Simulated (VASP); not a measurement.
# BaReS3 (Pm-3m) in VASP: a series of runs

The runs below take BaReS3 through single point, with PBEsol.

Everything below comes from runs of VASP 6.6.1. Logs are shortened: lines on timing, memory, paths and dates and some standing lists are left out, and cuts for length are marked.

**1. The cell of the first run**

The structure is cubic, space group Pm-3m (No. 221). The conventional cell has a = 4.677 Å, b = 4.677 Å, c = 4.677 Å, α = 90.00°, β = 90.00°, γ = 90.00°. Ba (site symmetry m-3m) has 12 S at 3.31 Å and 8 Re at 4.05 Å within 4.3 Å. Re (site symmetry m-3m) has 6 S at 2.34 Å within 3.1 Å. S (site symmetry 4/mmm) has 2 Re at 2.34 Å within 3.1 Å.

**2. Single point, PBEsol**

Contents of INCAR:

```
ALGO = Normal
EDIFF = 1E-6
ENCUT = 520
GGA = PS
ISIF = 2
ISMEAR = -1
LASPH = True
LCHARG = False
LREAL = False
LWAVE = False
NBANDS = 26
NELM = 100
PREC = Accurate
SIGMA = 0.1
```

Contents of KPOINTS:

```
k-points
0
Gamma
  5 5 5
```

Contents of POSCAR:

```
BaReS3
1.0
    4.6767893073      0.0000000000      0.0000000000
    0.0000000000      4.6767893073      0.0000000000
    0.0000000000      0.0000000000      4.6767893073
Ba Re S
1 1 3
Direct
    0.0000000000      0.0000000000      0.0000000000
    0.5000000000      0.5000000000      0.5000000000
    0.5000000000      0.5000000000      0.0000000000
    0.0000000000      0.5000000000      0.5000000000
    0.5000000000      0.0000000000      0.5000000000
```

Potentials or basis: VASP PAW PBE potentials, release 64 (Ba_sv, Re, S).

On the command line:

```
$ cat potpaw_PBE.64/Ba_sv/POTCAR potpaw_PBE.64/Re/POTCAR potpaw_PBE.64/S/POTCAR > POTCAR
$ mpirun -np 1 vasp_std > vasp.out
```

OUTCAR:

```text
EDIFF = 1E-6
   ENCUT = 520
   GGA = PS
   ISIF = 2
   ISMEAR = -1
   LASPH = True
   LREAL = False
   NELM = 100
   PREC = Accurate

 ion  position               nearest neighbor table
   1  0.000  0.000  0.000-   3 3.31   4 3.31   5 3.31   4 3.31   5 3.31   3 3.31   4 3.31   4 3.31
                             3 3.31   5 3.31   5 3.31   3 3.31   2 4.05   2 4.05   2 4.05   2 4.05
   2  0.500  0.500  0.500-   3 2.34   4 2.34   5 2.34   3 2.34   5 2.34   4 2.34   1 4.05   1 4.05
                             1 4.05   1 4.05   1 4.05   1 4.05   1 4.05   1 4.05
   3  0.500  0.500  0.000-   2 2.34   2 2.34   1 3.31   1 3.31   1 3.31   1 3.31
   4  0.000  0.500  0.500-   2 2.34   2 2.34   1 3.31   1 3.31   1 3.31   1 3.31
   5  0.500  0.000  0.500-   2 2.34   2 2.34   1 3.31   1 3.31   1 3.31   1 3.31

  LATTYP: Found a simple cubic cell.
 ALAT       =     4.6767893073

  Lattice vectors:

 A1 = (   4.6767893073,   0.0000000000,   0.0000000000)
 A2 = (   0.0000000000,   4.6767893073,   0.0000000000)
 A3 = (   0.0000000000,   0.0000000000,   4.6767893073)

Analysis of symmetry for initial positions (statically):
=====================================================================
 Subroutine PRICEL returns:
 Original cell was already a primitive cell.

 Routine SETGRP: Setting up the symmetry group for a
 simple cubic supercell.

 Subroutine GETGRP returns: Found 48 space group operations
 (whereof 48 operations were pure point group operations)
 out of a pool of 48 trial point group operations.

The static configuration has the point symmetry O_h .

Analysis of symmetry for dynamics (positions and initial velocities):
=====================================================================
 Subroutine PRICEL returns:
 Original cell was already a primitive cell.

 Routine SETGRP: Setting up the symmetry group for a
 simple cubic supercell.

 Subroutine GETGRP returns: Found 48 space group operations
 (whereof 48 operations were pure point group operations)
 out of a pool of 48 trial point group operations.

The dynamic configuration has the point symmetry O_h .

 Subroutine INISYM returns: Found 48 space group operations
 (whereof 48 operations are pure point group operations),
 and found     1 'primitive' translations

----------------------------------------------------------------------------------------

                                     Primitive cell

  volume of cell :     102.2924

[... 72 lines left out ...]
   ICHARG =      2    charge: 1-file 2-atom 10-const
   ISPIN  =      1    spin polarized calculation?
   LNONCOLLINEAR =      F non collinear calculations
   LSORBIT =      F    spin-orbit coupling
   LASPH  =      T    aspherical Exc in radial PAW
   ENCUT  =  520.0 eV  38.22 Ry    6.18 a.u.   8.70  8.70  8.70*2*pi/ulx,y,z
   NELM   =    100;   NELMIN=  2; NELMDL= -5     # of ELM steps
   EDIFF  = 0.1E-05   stopping-criterion for ELM
   LREAL  =      F    real-space projection
[... 7 lines left out ...]
   TEBEG  =    0.0;   TEEND  =   0.0 temperature during run
   PSTRESS=    0.0 pullay stress
   NELECT =      35.0000    total number of electrons
   NUPDOWN=      -1.0000    fix difference up-down
   EMIN   =  10.00;   EMAX   =-10.00  energy-range for DOS
   EFERMI =   0.00;   METHOD = LEGACY
   ISMEAR =    -1;   SIGMA  =   0.10  broadening in eV -4-tet -1-fermi 0-gaus
   EFERMI_NEDOS =   21; number of points for ismear=-14 and -15
   IALGO  =     38    algorithm
   IMIX   =      4    mixing-type and parameters
     AMIX     =   0.40;   BMIX     =  1.00
     AMIX_MAG =   1.60;   BMIX_MAG =  1.00
  volume/ion in A,a.u.               =      20.46       138.06
  Fermi-wavevector in a.u.,A,eV,Ry     =   1.145029  2.163791 17.838472  1.311091
  Thomas-Fermi vector in A             =   2.281719
   LORBIT       =      0    0 simple, 1 ext, 2 COOP (PROOUT), +10 PAW based schemes
   GGA     = PS    functional components
   LHFCALC =     F    Hartree Fock is set to
   AEXX    =    0.0000 exact exchange contribution
   IVDW    =     0    specifies the selected vdW correction
   LEPSILON=     F    determine dielectric tensor
   LRPA    =     F    only Hartree local field effects (RPA)
 non-spin polarized calculation
  energy-cutoff  :      520.00
  volume of cell :      102.29
 maximum number of plane-waves:      2778
 NGX is ok and might be reduce to    36
   NGX = 17   NGY = 17   NGZ = 17

 number of electron      35.0000004 magnetization

 Free energy of the ion-electron system (eV)
  ---------------------------------------------------
  ext. energy  EPLUGINS =         0.00000000
  ---------------------------------------------------
  free energy    TOTEN  =       -32.78101577 eV

  energy without entropy =      -32.61939112  energy(sigma->0) =      -32.70020344

 E-fermi :   5.8559     XC(G=0): -10.6537

 val. band max:        5.5920818724   @ k =   0.4000   0.0000   0.0000
 cond. band min:       5.9040589578   @ k =   0.4000   0.2000   0.2000
 fundamental gap:      0.3119770854
 Fermi energy:         5.8558786853

 k-point     1 :       0.0000    0.0000    0.0000
  band No.  band energies     occupation
      1     -21.7876      2.00000
      2      -9.0443      2.00000
      3      -7.3327      2.00000
      4      -7.3327      2.00000
      5      -7.0503      2.00000
      6      -7.0503      2.00000
[... 279 lines left out ...]
     25      10.9026      0.00000
     26      11.4644      0.00000

------------------------ aborting loop because EDIFF is reached ----------------------------------------

  FORCE on cell =-STRESS in cart. coord.  units (eV):
  Direction    XX          YY          ZZ          XY          YZ          ZX
  --------------------------------------------------------------------------------------
  -------------------------------------------------------------------------------------
  Total        2.2152988      2.2152988      2.2152988      0.0000000     -0.0000000      0.0000000
  in kB       34.6976042     34.6976042     34.6976042      0.0000000     -0.0000000      0.0000000
  external PRESSURE =      34.6976042 kB  Pullay stress =       0.0000000 kB

 VOLUME and BASIS-vectors are now :
 -----------------------------------------------------------------------------
  energy-cutoff  :      520.00
  volume of cell :      102.29
      direct lattice vectors                 reciprocal lattice vectors
     4.676789307  0.000000000  0.000000000     0.213821905  0.000000000  0.000000000
     0.000000000  4.676789307  0.000000000     0.000000000  0.213821905  0.000000000
     0.000000000  0.000000000  4.676789307     0.000000000  0.000000000  0.213821905

 POSITION                                       TOTAL-FORCE (eV/Angst)
 -----------------------------------------------------------------------------------
      0.00000      0.00000      0.00000         0.000000      0.000000      0.000000
      2.33839      2.33839      2.33839         0.000000      0.000000      0.000000
      2.33839      2.33839      0.00000         0.000000      0.000000      0.000000
      0.00000      2.33839      2.33839         0.000000      0.000000      0.000000
      2.33839      0.00000      2.33839         0.000000      0.000000      0.000000
 -----------------------------------------------------------------------------------
    total drift:                                0.000000      0.000000      0.000000

  FREE ENERGIE OF THE ION-ELECTRON SYSTEM (eV)
  ---------------------------------------------------
  free  energy   TOTEN  =       -32.7810157668 eV

  energy  without entropy=      -32.6193911191  energy(sigma->0) =      -32.70020344
```

It took 63 s on 1 thread of AMD EPYC 7R13, shared host; peak memory 0.18 GiB.

Results:

| Quantity | Value |
| --- | --- |
| Free energy | -32.7810 eV |
| Pressure | 3.5 GPa |

Caveat: the PAW data sets were made with another functional, which shifts forces and pressure a little; spin-orbit coupling is left out, which moves the levels of the heavy elements.

**3. Single point, PBEsol**

This run uses another cell than the first one, of 20.88 Å³/atom, 1.020 times its volume.

Contents of INCAR:

```
SYSTEM = BaReS3
ALGO = Normal ; EDIFF = 1E-6
ENCUT = 520 ; GGA = PS
ISIF = 2 ; ISMEAR = -1
LASPH = .True. ; LCHARG = .True.
LELF = .True. ; LREAL = .False.
LVHAR = .True. ; LWAVE = .False.
NBANDS = 26 ; NELM = 60
PREC = Accurate ; SIGMA = 0.1
```

Contents of KPOINTS:

```
k-points
0
Gamma
  5 5 5
  0 0 0
```

POSCAR: that of step 2 with these lines changed.

```diff
@@ -2,5 +2,5 @@
 1.0
-    4.6767893073      0.0000000000      0.0000000000
-    0.0000000000      4.6767893073      0.0000000000
-    0.0000000000      0.0000000000      4.6767893073
+    4.7083901936      0.0000000000      0.0000000000
+    0.0000000000      4.7083901936      0.0000000000
+    0.0000000000      0.0000000000      4.7083901936
 Ba Re S
```

Potentials or basis: VASP PAW PBE potentials, release 64 (Ba_sv, Re, S).

On the command line:

```
$ cat potpaw_PBE.64/Ba_sv/POTCAR potpaw_PBE.64/Re/POTCAR potpaw_PBE.64/S/POTCAR > POTCAR
$ mpirun -np 1 vasp_std > vasp.out
```

Run time: 76 s. Hardware: 1 thread of AMD EPYC 7R13, shared host; peak memory 0.18 GiB.

It converged, with:

```yaml
Free_energy: -32.8115 eV
Pressure: 1.1 GPa
```

Levels at points of the mesh, in eV from the Fermi level:
| k point | band 13 | band 14 | band 15 | band 16 | band 17 | band 18 | band 19 | band 20 | band 21 | band 22 |
| --- | --- | --- | --- | --- | --- | --- | --- | --- | --- | --- |
| (0.00, 0.00, 0.00) | -2.71 | -2.34 | -2.34 | -2.34 | -1.22 | -1.22 | -1.22 | -0.47 | -0.47 | 1.97 |

Caveat: the PAW data sets were made with another functional, which shifts forces and pressure a little; spin-orbit coupling is left out, which moves the levels of the heavy elements.

**4. Single point, PBEsol**

This run uses another cell than the first one, of 20.88 Å³/atom, 1.020 times its volume.

Contents of INCAR:

```
PREC     = Accurate       # precision mode
ENCUT    = 520            # plane-wave cutoff, eV
EDIFF    = 1E-6           # SCF threshold, eV
ISMEAR   = -1             # smearing method
SIGMA    = 0.1            # smearing width, eV
LREAL    = False          # projectors in reciprocal space
LASPH    = True           # aspherical terms in the spheres
NELM     = 100            # most SCF steps
ALGO     = Normal         # electronic algorithm
ISIF     = 2              # what is computed and relaxed
LWAVE    = False          # write WAVECAR
LCHARG   = False          # write CHGCAR
GGA      = PS             # functional
NBANDS   = 26             # bands
```

Contents of KPOINTS:

```
Automatic mesh
0
Gamma
  5 5 5
```

POSCAR is that of step 3.

Potentials or basis: VASP PAW PBE potentials, release 64 (Ba_sv, Re, S).

On the command line:

```
$ cat potpaw_PBE.64/Ba_sv/POTCAR potpaw_PBE.64/Re/POTCAR potpaw_PBE.64/S/POTCAR > POTCAR
$ mpirun -np 1 vasp_std > vasp.out
```

OUTCAR:

```text
PREC = Accurate
   ENCUT = 520
   EDIFF = 1E-6
   ISMEAR = -1
   LREAL = False
   LASPH = True
   NELM = 100
   ISIF = 2
   GGA = PS

 ion  position               nearest neighbor table
   1  0.000  0.000  0.000-   3 3.33   4 3.33   5 3.33   4 3.33   5 3.33   3 3.33   4 3.33   4 3.33
                             3 3.33   5 3.33   5 3.33   3 3.33   2 4.08   2 4.08   2 4.08   2 4.08
   2  0.500  0.500  0.500-   3 2.35   4 2.35   5 2.35   3 2.35   5 2.35   4 2.35   1 4.08   1 4.08
                             1 4.08   1 4.08   1 4.08   1 4.08   1 4.08   1 4.08
   3  0.500  0.500  0.000-   2 2.35   2 2.35   1 3.33   1 3.33   1 3.33   1 3.33
   4  0.000  0.500  0.500-   2 2.35   2 2.35   1 3.33   1 3.33   1 3.33   1 3.33
[... 479 lines left out ...]
  Total        0.7428178      0.7428178      0.7428178     -0.0000000     -0.0000000      0.0000000
  in kB       11.4018554     11.4018554     11.4018554     -0.0000000     -0.0000000      0.0000000
  external PRESSURE =      11.4018554 kB  Pullay stress =       0.0000000 kB

 VOLUME and BASIS-vectors are now :
 -----------------------------------------------------------------------------
  energy-cutoff  :      520.00
  volume of cell :      104.38
      direct lattice vectors                 reciprocal lattice vectors
     4.708390194  0.000000000  0.000000000     0.212386816  0.000000000  0.000000000
     0.000000000  4.708390194  0.000000000     0.000000000  0.212386816  0.000000000
     0.000000000  0.000000000  4.708390194     0.000000000  0.000000000  0.212386816

 POSITION                                       TOTAL-FORCE (eV/Angst)
 -----------------------------------------------------------------------------------
      0.00000      0.00000      0.00000         0.000000      0.000000      0.000000
      2.35420      2.35420      2.35420         0.000000      0.000000      0.000000
      2.35420      2.35420      0.00000         0.000000      0.000000      0.000000
      0.00000      2.35420      2.35420         0.000000      0.000000      0.000000
      2.35420      0.00000      2.35420         0.000000      0.000000      0.000000
 -----------------------------------------------------------------------------------
    total drift:                                0.000000      0.000000      0.000000

  FREE ENERGIE OF THE ION-ELECTRON SYSTEM (eV)
  ---------------------------------------------------
  free  energy   TOTEN  =       -32.8114612445 eV

  energy  without entropy=      -32.6473776533  energy(sigma->0) =      -32.72941945
```

Run time: 74 s. Hardware: 1 thread of AMD EPYC 7R13, shared host; peak memory 0.18 GiB.

Results:

```yaml
Free_energy: -32.8115 eV
Pressure: 1.1 GPa
```

Caveat: the PAW data sets were made with another functional, which shifts forces and pressure a little; spin-orbit coupling is left out, which moves the levels of the heavy elements.

**5. Single point, PBEsol**

This run uses another cell than the first one, of 21.29 Å³/atom, 1.041 times its volume.

Contents of INCAR:

```
SYSTEM = BaReS3
  ALGO = Normal
  EDIFF = 1E-7
  ENCUT = 520
  GGA = PS
  ISIF = 2
  ISMEAR = -1
  LASPH = .True.
  LCHARG = .False.
  LREAL = .False.
  LWAVE = .False.
  NBANDS = 26
  NELM = 100
  PREC = Accurate
  SIGMA = 0.1
```

Contents of KPOINTS:

```
k-points
0
Gamma
  5 5 5
  0 0 0
```

POSCAR: that of step 4 with these lines changed.

```diff
@@ -2,5 +2,5 @@
 1.0
-    4.7083901936      0.0000000000      0.0000000000
-    0.0000000000      4.7083901936      0.0000000000
-    0.0000000000      0.0000000000      4.7083901936
+    4.7395724944      0.0000000000      0.0000000000
+    0.0000000000      4.7395724944      0.0000000000
+    0.0000000000      0.0000000000      4.7395724944
 Ba Re S
```

On the command line:

```
$ cat potpaw_PBE.64/Ba_sv/POTCAR potpaw_PBE.64/Re/POTCAR potpaw_PBE.64/S/POTCAR > POTCAR
$ mpirun -np 1 vasp_std > vasp.out
```

Run time: 60 s. Hardware: 1 thread of AMD EPYC 7R13, shared host; peak memory 0.18 GiB.

The run converged. Its results:

* Free energy: -32.8132 eV
* Pressure: -0.9 GPa

Levels at points of the mesh, in eV from the Fermi level:
```csv
k point,band 15,band 16,band 17,band 18,band 19,band 20
"(0.00, 0.00, 0.00)",-2.28,-2.28,-1.22,-1.22,-1.22,-0.46
```

Caveat: the PAW data sets were made with another functional, which shifts forces and pressure a little; spin-orbit coupling is left out, which moves the levels of the heavy elements.

**6. Summary**

```tsv
cell	gap on the mesh (eV)	pressure (GPa)
a = 4.677 Å, 5 atoms	none	3.5
a = 4.708 Å, 5 atoms	none	1.1
a = 4.740 Å, 5 atoms	none	-0.9
```

Alike in all rows: task single point; level PBEsol; potentials or basis VASP PAW PBE potentials, release 64 (Ba_sv, Re, S); no spin polarisation; k mesh 5 × 5 × 5; cutoff (eV) 520; smearing fermi-dirac 0.1 eV.

Caveats: the PAW data sets were made with another functional, which shifts forces and pressure a little; spin-orbit coupling is left out, which moves the levels of the heavy elements.

Absolute energies hang on the potentials; compare differences alone.
